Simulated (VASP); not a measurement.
# AlIn3N2 (P3m1) in VASP: relaxation of cell and atoms with PBE

Aim: the relaxation of cell and atoms of AlIn3N2 with PBE.

Everything below comes from runs of VASP 6.6.1. Logs are shortened: lines on timing, memory, paths and dates and some standing lists are left out, and cuts for length are marked.

## (1) Starting point

Symmetry: P3m1, No. 156, trigonal system. Conventional cell: a = 4.017 Å, b = 4.017 Å, c = 9.736 Å, α = 90.00°, β = 90.00°, γ = 120.00°. Al (site symmetry 3m) is surrounded by 4 In at 2.38 to 2.41 Å. In (site symmetry 3m) has 4 N at 2.47 Å as nearest neighbours. In (site symmetry 3m) has 3 Al at 2.41 Å and 1 N at 2.49 Å as nearest neighbours. In (site symmetry 3m) is surrounded by 1 Al at 2.38 Å and 3 N at 2.48 Å. N (site symmetry 3m) has 4 In at 2.47 to 2.48 Å as nearest neighbours. N (site symmetry 3m) has 4 In at 2.47 to 2.49 Å as nearest neighbours.

The cell was built by a generator and needn't be a form met in nature.

## (2) Relaxation of cell and atoms, PBE

INCAR

```
SYSTEM = AlIn3N2
  ALGO = Fast
  EDIFF = 1E-4
  EDIFFG = -0.08
  ENCUT = 520
  GGA = PE
  IBRION = 2
  ISIF = 3
  ISMEAR = 0
  LASPH = .TRUE.
  LCHARG = .FALSE.
  LREAL = .FALSE.
  LWAVE = .FALSE.
  NELM = 60
  NSW = 24
  PREC = Normal
  SIGMA = 0.15
```

KPOINTS

```
k-points
0
G
  4 4 2
  0 0 0
```

POSCAR

```
AlIn3N2
1.0
    4.0169430500      0.0000000000      0.0000000000
   -2.0084715300      3.4787747300      0.0000000000
    0.0000000000      0.0000000000      9.7357902300
Al In N
1 3 2
Direct
    0.3333333300      0.6666666700      0.6628438200
    0.0000000000      0.0000000000      0.2506069500
    0.6666666700      0.3333333300      0.5939947400
    0.3333333300      0.6666666700      0.9075262000
    0.0000000000      0.0000000000      0.9967239500
    0.6666666700      0.3333333300      0.3383043100
```

Potentials or basis: VASP PAW PBE potentials, release 64 (Al, In_d, N).

Launch:

```bash
> cat potpaw_PBE.64/Al/POTCAR potpaw_PBE.64/In_d/POTCAR potpaw_PBE.64/N/POTCAR > POTCAR
> mpirun -np 1 vasp_std > vasp.out
```

OUTCAR:

```text
SYSTEM = AlIn3N2
   EDIFF = 1E-4
   EDIFFG = -0.08
   ENCUT = 520
   GGA = PE
   IBRION = 2
   ISIF = 3
   ISMEAR = 0
   LASPH = .TRUE.
   LREAL = .FALSE.
   NELM = 60
   NSW = 24
   PREC = Normal

 ion  position               nearest neighbor table
   1  0.333  0.667  0.663-   4 2.38   3 2.41   3 2.41   3 2.41
   2  0.000  0.000  0.251-   6 2.47   6 2.47   6 2.47   5 2.47
   3  0.667  0.333  0.594-   1 2.41   1 2.41   1 2.41   6 2.49   4 3.83   4 3.83   4 3.83
   4  0.333  0.667  0.908-   1 2.38   5 2.48   5 2.48   5 2.48   3 3.83   3 3.83   3 3.83
   5  0.000  0.000  0.997-   2 2.47   4 2.48   4 2.48   4 2.48
   6  0.667  0.333  0.338-   2 2.47   2 2.47   2 2.47   3 2.49

  LATTYP: Found a hexagonal cell.
 ALAT       =     4.0169430500
 C/A-ratio  =     2.4236814186

  Lattice vectors:

 A1 = (   4.0169430500,   0.0000000000,   0.0000000000)
 A2 = (  -2.0084715300,   3.4787747300,   0.0000000000)
 A3 = (   0.0000000000,   0.0000000000,   9.7357902300)

Analysis of symmetry for initial positions (statically):
=====================================================================
 Subroutine PRICEL returns:
 Original cell was already a primitive cell.

 Routine SETGRP: Setting up the symmetry group for a
 hexagonal supercell.

 Subroutine GETGRP returns: Found  6 space group operations
 (whereof  6 operations were pure point group operations)
 out of a pool of 24 trial point group operations.

The static configuration has the point symmetry C_3v.

Analysis of symmetry for dynamics (positions and initial velocities):
=====================================================================
 Subroutine PRICEL returns:
 Original cell was already a primitive cell.

 Routine SETGRP: Setting up the symmetry group for a
 hexagonal supercell.

 Subroutine GETGRP returns: Found  6 space group operations
 (whereof  6 operations were pure point group operations)
 out of a pool of 24 trial point group operations.

The dynamic configuration has the point symmetry C_3v.

 Subroutine INISYM returns: Found  6 space group operations
 (whereof  6 operations are pure point group operations),
 and found     1 'primitive' translations

----------------------------------------------------------------------------------------

                                     Primitive cell

  volume of cell :     136.0483

  direct lattice vectors                    reciprocal lattice vectors
     4.016943050  0.000000000  0.000000000     0.248945526  0.143728767  0.000000000
    -2.008471530  3.478774730  0.000000000     0.000000000  0.287457532  0.000000000
     0.000000000  0.000000000  9.735790230     0.000000000  0.000000000  0.102713799

  length of vectors
     4.016943050  4.016943055  9.735790230     0.287457533  0.287457532  0.102713799

  position of ions in fractional coordinates (direct lattice)
     0.333333330  0.666666670  0.662843820
     0.000000000  0.000000000  0.250606950
     0.666666670  0.333333330  0.593994740
     0.333333330  0.666666670  0.907526200
     0.000000000  0.000000000  0.996723950
     0.666666670  0.333333330  0.338304310

  ion indices of the primitive-cell ions
   primitive index   ion index
                 1           1
                 2           2
                 3           3
                 4           4
                 5           5
                 6           6

----------------------------------------------------------------------------------------

 KPOINTS: k-points

Automatic generation of k-mesh.
 Grid dimensions read from file:
 generate k-points for:    4    4    2

 Generating k-lattice:

  Cartesian coordinates                     Fractional coordinates (reciprocal lattice)
     0.062236381  0.035932192  0.000000000     0.250000000  0.000000000  0.000000000
     0.000000000  0.071864383  0.000000000     0.000000000  0.250000000  0.000000000
     0.000000000  0.000000000  0.051356899     0.000000000  0.000000000  0.500000000

  Length of vectors
     0.071864383  0.071864383  0.051356899

  Shift w.r.t. Gamma in fractional coordinates (k-lattice)
     0.000000000  0.000000000  0.000000000

 Subroutine IBZKPT returns following result:
 ===========================================

 Found      8 irreducible k-points:

 Following reciprocal coordinates:
            Coordinates               Weight
  0.000000  0.000000  0.000000      1.000000
  0.250000  0.000000  0.000000      6.000000
  0.500000  0.000000  0.000000      3.000000
  0.250000  0.250000  0.000000      6.000000
  0.000000  0.000000  0.500000      1.000000
  0.250000  0.000000  0.500000      6.000000
  0.500000  0.000000  0.500000      3.000000
  0.250000  0.250000  0.500000      6.000000
   k-points           NKPTS =      8   k-points in BZ     NKDIM =      8   number of bands    NBANDS=     31
   number of dos      NEDOS =    301   number of ions     NIONS =      6
   total plane-waves  NPLWV =  31104
   dimension x,y,z NGX =    24 NGY =   24 NGZ =   54
   dimension x,y,z NGXF=    48 NGYF=   48 NGZF=  108
   ions per type =               1   3   2
   NGX,Y,Z   is equivalent  to a cutoff of   9.93,  9.93,  9.22 a.u.
   NGXF,Y,Z  is equivalent  to a cutoff of  19.87, 19.87, 18.44 a.u.
 SYSTEM =  AlIn3N2
   PREC   = normal    normal or accurate (medium, high low for compatibility)
   ISTART =      0    job   : 0-new  1-cont  2-samecut
   ICHARG =      2    charge: 1-file 2-atom 10-const
   ISPIN  =      1    spin polarized calculation?
   LNONCOLLINEAR =      F non collinear calculations
   LSORBIT =      F    spin-orbit coupling
   LASPH  =      T    aspherical Exc in radial PAW
   ENCUT  =  520.0 eV  38.22 Ry    6.18 a.u.   7.47  7.47 18.10*2*pi/ulx,y,z
   NELM   =     60;   NELMIN=  2; NELMDL= -5     # of ELM steps
   EDIFF  = 0.1E-03   stopping-criterion for ELM
   LREAL  =      F    real-space projection
   EDIFFG = -.8E-01   stopping-criterion for IOM
   NSW    =     24    number of steps for IOM
   IBRION =      2    ionic relax: 0-MD 1-quasi-New 2-CG
   NFREE  =      1    steps in history (QN), initial steepest desc. (CG)
   ISIF   =      3    stress and relaxation
   ISYM   =      2    0-nonsym 1-usesym 2-fastsym
   POTIM  = 0.5000    time-step for ionic-motion
   TEBEG  =    0.0;   TEEND  =   0.0 temperature during run
   PSTRESS=    0.0 pullay stress
   NELECT =      52.0000    total number of electrons
   NUPDOWN=      -1.0000    fix difference up-down
   EMIN   =  10.00;   EMAX   =-10.00  energy-range for DOS
   EFERMI =   0.00;   METHOD = LEGACY
   ISMEAR =     0;   SIGMA  =   0.15  broadening in eV -4-tet -1-fermi 0-gaus
   EFERMI_NEDOS =   21; number of points for ismear=-14 and -15
   IALGO  =     68    algorithm
   IMIX   =      4    mixing-type and parameters
     AMIX     =   0.40;   BMIX     =  1.00
     AMIX_MAG =   1.60;   BMIX_MAG =  1.00
  volume/ion in A,a.u.               =      22.67       153.02
  Fermi-wavevector in a.u.,A,eV,Ry     =   1.188078  2.245142 19.205016  1.411529
  Thomas-Fermi vector in A             =   2.324215
   LORBIT       =      0    0 simple, 1 ext, 2 COOP (PROOUT), +10 PAW based schemes
   GGA     = PE    functional components
   LHFCALC =     F    Hartree Fock is set to
   AEXX    =    0.0000 exact exchange contribution
   IVDW    =     0    specifies the selected vdW correction
   LEPSILON=     F    determine dielectric tensor
   LRPA    =     F    only Hartree local field effects (RPA)
 conjugate gradient relaxation of ions
 non-spin polarized calculation
 RMM-DIIS sequential band-by-band and
 Gauss-broadening in eV      SIGMA  =   0.15
  energy-cutoff  :      520.00
  volume of cell :      136.05
 maximum number of plane-waves:      3703
   NGX = 15   NGY = 15   NGZ = 37

--------------------------------------- Ionic step        1  -------------------------------------------

 number of electron      51.9999944 magnetization

 Free energy of the ion-electron system (eV)
  ---------------------------------------------------
  ext. energy  EPLUGINS =         0.00000000
  ---------------------------------------------------
  free energy    TOTEN  =       -22.67789612 eV

  energy without entropy =      -22.63176088  energy(sigma->0) =      -22.65482850

------------------------ aborting loop because EDIFF is reached ----------------------------------------

  FORCE on cell =-STRESS in cart. coord.  units (eV):
  Direction    XX          YY          ZZ          XY          YZ          ZX
  --------------------------------------------------------------------------------------
  -------------------------------------------------------------------------------------
  Total       -2.4794084     -2.4794084     -1.3695994      0.0000000      0.0000000      0.0000000
  in kB      -29.1988312    -29.1988313    -16.1291307      0.0000000      0.0000000      0.0000000
  external PRESSURE =     -24.8422644 kB  Pullay stress =       0.0000000 kB
[... 101 lines left out ...]
  FREE ENERGIE OF THE ION-ELECTRON SYSTEM (eV)
  ---------------------------------------------------
  free  energy   TOTEN  =       -24.5601779762 eV

  energy  without entropy=      -24.5124134117  energy(sigma->0) =      -24.53629569

 E-fermi :   6.7572     XC(G=0):  -9.9951

 val. band max:        6.7045160193   @ k =   0.0000   0.0000   0.5000
 cond. band min:       6.9745679365   @ k =   0.2500   0.0000   0.0000
 fundamental gap:      0.2700519172
 Fermi energy:         6.7572214147

 k-point     1 :       0.0000    0.0000    0.0000
  band No.  band energies     occupation
      1      -9.2552      2.00000
      2      -8.9126      2.00000
      3      -8.1601      2.00000
      4      -8.1601      2.00000
      5      -8.0238      2.00000
      6      -8.0238      2.00000
[... 261 lines left out ...]
     30       9.8438      0.00000
     31      10.1811      0.00000

[... ionic steps 4 to 20 ...]

--------------------------------------- Ionic step       21  -------------------------------------------

 number of electron      51.9999928 magnetization

------------------------ aborting loop because EDIFF is reached ----------------------------------------

  FORCE on cell =-STRESS in cart. coord.  units (eV):
  Direction    XX          YY          ZZ          XY          YZ          ZX
  --------------------------------------------------------------------------------------
  -------------------------------------------------------------------------------------
  Total        0.2865766      0.2865766      0.0707477     -0.0000000      0.0000000      0.0000000
  in kB        3.9749399      3.9749399      0.9813004     -0.0000000      0.0000000      0.0000000
  external PRESSURE =       2.9770601 kB  Pullay stress =       0.0000000 kB
[... 65 lines left out ...]
  energy  without entropy=      -26.6832631193  energy(sigma->0) =      -26.68732296

--------------------------------------- Ionic step       23  -------------------------------------------

 number of electron      51.9999942 magnetization

 Free energy of the ion-electron system (eV)
  ---------------------------------------------------
  ext. energy  EPLUGINS =         0.00000000
  ---------------------------------------------------
  free energy    TOTEN  =       -26.69246499 eV

  energy without entropy =      -26.68377220  energy(sigma->0) =      -26.68811859

 E-fermi :   6.8106     XC(G=0): -10.0206

 val. band max:        6.7820535791   @ k =   0.0000   0.0000   0.5000
 cond. band min:       7.0102596658   @ k =   0.2500   0.0000   0.5000
 fundamental gap:      0.2282060867
 Fermi energy:         6.8106320416

 k-point     1 :       0.0000    0.0000    0.0000
  band No.  band energies     occupation
      1      -9.2186      2.00000
      2      -8.8438      2.00000
      3      -8.1356      2.00000
      4      -8.1356      2.00000
      5      -7.9984      2.00000
      6      -7.9984      2.00000
[... 294 lines left out ...]
  FREE ENERGIE OF THE ION-ELECTRON SYSTEM (eV)
  ---------------------------------------------------
  free  energy   TOTEN  =       -26.6924649861 eV

  energy  without entropy=      -26.6837722024  energy(sigma->0) =      -26.68811859

 reached required accuracy - stopping structural energy minimisation
```

Run time: 2.5 min. Hardware: 1 thread of Intel Xeon 6975P-C (Granite Rapids), shared host; peak memory 0.2 GiB.

Results:

```
Free energy                            : -26.6925 eV
Relaxed volume                         : 19.28 Å³/atom
Relaxed cell                           : a = 3.567 Å, b = 3.567 Å, c = 10.498 Å, α = 90.00°, β = 90.00°, γ = 120.00°
Space group after relaxing (to 0.05 Å) : P3m1 (No. 156)
Energy gained by relaxing              : 669.1 meV/atom
Ionic steps                            : 23
Pressure after relaxing                : 0.1 GPa
Largest force after relaxing           : 0.057 eV/Å
Band gap on the k mesh                 : none (metal or under the smearing width)
```

Forces in eV/Å, atoms in the order of the input:
```
Al   0.000  0.000  0.052
In   0.000  0.000 -0.057
In   0.000  0.000 -0.025
In   0.000  0.000  0.031
N    0.000  0.000 -0.017
N    0.000  0.000  0.017
```

Step by step:
| step | energy change (eV) | largest force (eV/Å) | pressure (GPa) | volume (Å³) |
| --- | --- | --- | --- | --- |
| 1 | 0.0000 | 4.2676 | -2.48 | 136.05 |
| 2 | -1.3089 | 3.4212 | -1.54 | 129.24 |
| 3 | -1.8823 | 2.9664 | 4.37 | 119.39 |
| 4 | -1.9207 | 2.7692 | 2.48 | 121.58 |
| 5 | -2.8076 | 1.8097 | -1.53 | 124.46 |
| 6 | -3.0709 | 1.9810 | -3.04 | 126.84 |
| 7 | -3.6400 | 0.9641 | -2.74 | 123.29 |
| 8 | -3.6769 | 0.9044 | -2.52 | 122.32 |
| 9 | -3.6785 | 0.8788 | -2.35 | 122.10 |
| 10 | -3.8251 | 0.7717 | 2.46 | 118.35 |
| 11 | -3.8333 | 0.7674 | 0.14 | 117.98 |
| 12 | -3.8500 | 0.8026 | 0.80 | 117.24 |
| 13 | -3.8717 | 0.8520 | 2.87 | 115.76 |
| 14 | -3.9554 | 0.5970 | -0.13 | 117.07 |
| 15 | -3.9772 | 0.5185 | -1.42 | 118.25 |
| 16 | -3.9773 | 0.4411 | -1.00 | 118.06 |
| 17 | -4.0060 | 0.1951 | -0.74 | 117.01 |
| 18 | -4.0115 | 0.1758 | -0.56 | 116.28 |
| 19 | -4.0133 | 0.0963 | 0.66 | 115.24 |
| 20 | -4.0134 | 0.1171 | 0.09 | 115.61 |
| 21 | -4.0135 | 0.0931 | 0.30 | 115.51 |
| 22 | -4.0135 | 0.0986 | 0.26 | 115.55 |
| 23 | -4.0146 | 0.0567 | 0.06 | 115.66 |

Final structure:
```cif
data_structure
_symmetry_space_group_name_H-M 'P 1'
_symmetry_Int_Tables_number 1
_cell_length_a 3.5668
_cell_length_b 3.5668
_cell_length_c 10.4982
_cell_angle_alpha 90.000
_cell_angle_beta 90.000
_cell_angle_gamma 120.000
_cell_volume 115.66
loop_
_atom_site_label
_atom_site_type_symbol
_atom_site_fract_x
_atom_site_fract_y
_atom_site_fract_z
_atom_site_occupancy
Al1 Al 0.33333 0.66667 0.69486 1
In1 In 0.00000 0.00000 0.23911 1
In2 In 0.66667 0.33333 0.51582 1
In3 In 0.33333 0.66667 0.95688 1
N1 N 0.00000 0.00000 0.03267 1
N2 N 0.66667 0.33333 0.31065 1
```

Caveat: the k mesh is coarse (spacing up to 0.45 Å⁻¹), so the values aren't converged; the relaxation stopped at a loose force limit of 0.08 eV/Å, so its end isn't a converged minimum.
